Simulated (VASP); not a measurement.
Computed with PBEsol GGA, VASP's PBE PAW potentials (set 64) (plane waves; VASP).

A VASP calculation is set up with these files.

POSCAR:
```
SnTe
1.0
  0.0000000000   2.7532613759   2.7532613759
  2.7532613759   0.0000000000   2.7532613759
  2.7532613759   2.7532613759   0.0000000000
Sn Te
1 1
Cartesian
  0.0000000000   0.0000000000   0.0000000000
  2.7532613759   2.7532613759   2.7532613759
```

### KPOINTS
```
K-points
0
Gamma
 11 11 11
0 0 0
```

### INCAR
```
# general
SYSTEM   =  SnTe
PREC     =  Accurate
ENCUT    =  500
LREAL    =  .FALSE.
LASPH    =  .TRUE.

# electronic loop
EDIFF    =  1E-6
NELM     =  100
ALGO     =  Normal
LMAXMIX  =  4

# smearing
ISMEAR   =  1
SIGMA    =  0.1

# functional
GGA      =  PS

# ions
IBRION   =  2
NSW      =  40
ISIF     =  3
EDIFFG   =  -0.02
PSTRESS  =  450

# output
LWAVE    =  .FALSE.
LCHARG   =  .FALSE.
```

POTCAR, in this order: Sn_d Te (PBE.64 set). Program: vasp_std.

What VASP printed:

**OUTCAR**
```
 ion  position               nearest neighbor table
   1  0.000  0.000  0.000-   2 2.75   2 2.75   2 2.75   2 2.75   2 2.75   2 2.75
   2  0.500  0.500  0.500-   1 2.75   1 2.75   1 2.75   1 2.75   1 2.75   1 2.75
  LATTYP: Found a face centered cubic cell.
 ALAT       =     5.5065227518
 Subroutine PRICEL returns:
 Original cell was already a primitive cell.
 Subroutine GETGRP returns: Found 48 space group operations
The static configuration has the point symmetry O_h .
The dynamic configuration has the point symmetry O_h .
 Subroutine INISYM returns: Found 48 space group operations
 Subroutine IBZKPT returns following result:
 Found     56 irreducible k-points:

 Following reciprocal coordinates:
            Coordinates               Weight
  0.000000  0.000000  0.000000      1.000000
  0.090909  0.000000  0.000000      8.000000
  0.181818  0.000000  0.000000      8.000000
  0.272727  0.000000  0.000000      8.000000
  0.363636  0.000000  0.000000      8.000000
  0.454545  0.000000  0.000000      8.000000
  0.090909  0.090909  0.000000      6.000000
  0.181818  0.090909  0.000000     24.000000
  0.272727  0.090909  0.000000     24.000000
...
```

File OSZICAR:
```
       N       E                     dE             d eps       ncg     rms          rms(c)
DAV:   1     0.126096377959E+03    0.12610E+03   -0.97970E+03  1604   0.185E+03
DAV:   2     0.328276291719E+01   -0.12281E+03   -0.12034E+03  1628   0.401E+02
DAV:   3    -0.617617516794E+01   -0.94589E+01   -0.93526E+01  2090   0.958E+01
DAV:   4    -0.638031480387E+01   -0.20414E+00   -0.20406E+00  1768   0.153E+01
DAV:   5    -0.638818728194E+01   -0.78725E-02   -0.78724E-02  2316   0.286E+00    0.119E+01
DAV:   6    -0.634565614141E+01    0.42531E-01   -0.15661E-02  2178   0.173E+00    0.726E+00
DAV:   7    -0.632382666721E+01    0.21829E-01   -0.18323E-02  2084   0.162E+00    0.185E-01
DAV:   8    -0.632358644899E+01    0.24022E-03   -0.15728E-03  2106   0.590E-01    0.813E-02
DAV:   9    -0.632359475588E+01   -0.83069E-05   -0.97151E-05  1894   0.706E-02    0.326E-02
DAV:  10    -0.632359428911E+01    0.46677E-06   -0.49636E-06  2030   0.305E-02
   1 F= 0.54003637E+01 E0= 0.54003342E+01  d E =0.540036E+01
```

### OUTCAR
```
------------------------ aborting loop because EDIFF is reached ----------------------------------------
  FORCE on cell =-STRESS in cart. coord.  units (eV):
  Direction    XX          YY          ZZ          XY          YZ          ZX
  --------------------------------------------------------------------------------------
  Total       11.7075866     11.7075866     11.7075866      0.0000000      0.0000000      0.0000000
  in kB      449.3716156    449.3716156    449.3716156      0.0000000      0.0000000      0.0000000
  external PRESSURE =      -0.6283844 kB  Pullay stress =     450.0000000 kB
  volume of cell :       41.74
      direct lattice vectors                 reciprocal lattice vectors
     0.000000000  2.753261376  2.753261376    -0.181602809  0.181602809  0.181602809
     2.753261376  0.000000000  2.753261376     0.181602809 -0.181602809  0.181602809
     2.753261376  2.753261376  0.000000000     0.181602809  0.181602809 -0.181602809
 POSITION                                       TOTAL-FORCE (eV/Angst)
 -----------------------------------------------------------------------------------
      0.00000      0.00000      0.00000         0.000000      0.000000      0.000000
      2.75326      2.75326      2.75326         0.000000      0.000000     -0.000000
 -----------------------------------------------------------------------------------
    total drift:                               -0.000000      0.000000      0.000000
  FREE ENERGIE OF THE ION-ELECTRON SYSTEM (eV)
  ---------------------------------------------------
  free  energy   TOTEN  =        -6.3235942891 eV

  energy  without entropy=       -6.3236828537  energy(sigma->0) =       -6.32362381
  enthalpy is  TOTEN    =         5.4003637118 eV   P V=       11.7239580009

 reached required accuracy - stopping structural energy minimisation
```
(Selected blocks of OUTCAR.)

File OUTCAR:
```
 val. band max:       12.9102280360   @ k =  -0.4545   0.1818   0.0909

 cond. band min:      13.0128231921   @ k =  -0.1818   0.1818   0.0000


 Fermi energy:        12.9598292221

 k-point     1 :       0.0000    0.0000    0.0000
  band No.  band energies     occupation
      1      -9.4684      2.00000
      2      -9.4684      2.00000
      3      -9.4232      2.00000
      4      -9.4232      2.00000
      5      -9.4232      2.00000
      6      -3.6783      2.00000
      7       9.6209      2.00000
      8       9.6209      2.00000
      9       9.6209      2.00000
     10      10.6068      2.00000
     11      16.8854      0.00000
     12      16.8854      0.00000
     13      16.8855      0.00000
     14      17.0743      0.00000

 k-point     2 :       0.0909    0.0000    0.0000
  band No.  band energies     occupation
      1      -9.4712      2.00000
      2      -9.4712      2.00000
      3      -9.4231      2.00000
      4      -9.4208      2.00000
      5      -9.4208      2.00000
      6      -3.5611      2.00000
      7       8.2006      2.00000
      8       9.6341      2.00000
      9       9.6341      2.00000
     10      11.7582      2.00000
     11      16.1783      0.00000
     12      16.3222      0.00000
     13      16.3222      0.00000
     14      17.0014      0.00000

 k-point     3 :       0.1818    0.0000    0.0000
  band No.  band energies     occupation
      1      -9.4797      2.00000
      2      -9.4797      2.00000
      3      -9.4231      2.00000
      4      -9.4136      2.00000
      5      -9.4136      2.00000
      6      -3.2129      2.00000
      7       6.3405      2.00000
      8       9.6865      2.00000
      9       9.6865      2.00000
     10      12.6579      2.00017
     11      15.1344      0.00000
     12      15.1344      0.00000
     13      15.5399      0.00000
     14      17.0263      0.00000

 k-point     4 :       0.2727    0.0000    0.0000
  band No.  band energies     occupation
...
```

Unless said otherwise, spin-orbit coupling is left out, though it shifts the bands of the heavy elements here.

The compound is SnTe in the rock salt structure, which distorts at low temperature. It was relaxed first under an external pressure of 45 GPa. Real SnTe has left the rock salt structure well below this pressure, so the crystal here is hypothetical, held in rock salt by its symmetry. It is a metal in this calculation: the band edges that VASP prints are only the mesh levels nearest the Fermi energy, and their distance is no band gap.
